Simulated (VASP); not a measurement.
Runs of VASP 6.6.1 on LaSeI. The cell holds a slab with vacuum, 3 atoms: a = 4.550 Å, b = 4.550 Å, c = 32.000 Å, α = 90.00°, β = 90.00°, γ = 120.00°. The cell was built by a generator and needn't be a form met in nature.

| task | cell | smearing | gap on the mesh (eV) | largest force (eV/Å) |
| --- | --- | --- | --- | --- |
| single point | strain along x +0.020, atoms relaxed | gaussian 0.02 eV | 3.09 | 0.01 |
| single point | P3m1, 191.2 Å³/atom | gaussian 0.1 eV | 1.48 | 3.22 |
| single point | P3m1, 187.72 Å³/atom | gaussian 0.02 eV | (a) | 0.01 |
| relaxation of the atoms | atoms relaxed from: strain along x +0.020, atoms relaxed | gaussian 0.02 eV | 3.09 | 0.01 |

Alike in all rows: level PBE+D3(BJ); potentials or basis VASP PAW PBE potentials, release 64 (La, Se, I); no spin polarisation; k mesh 6 × 6 × 1; cutoff (eV) 520.

Question: Fill in the values left out.

Answer: (a) 3.11.

Caveats: spin-orbit coupling is left out, which moves the levels of the heavy elements.

A k mesh can miss the band edges, and the runs leave out spin-orbit coupling on I, La, Se.

Wall times with 3 atoms in the input: PBE+D3(BJ) single point (3 runs), 6.7 to 11 min each; PBE+D3(BJ) relaxation, 10 min. They ran on one MPI rank of Intel Xeon Platinum 8488C (Sapphire Rapids). Launch command: `mpirun -np 1 vasp_std > vasp.out`. Each time covers all that its run computed. The hosts were shared, so the times are rough.
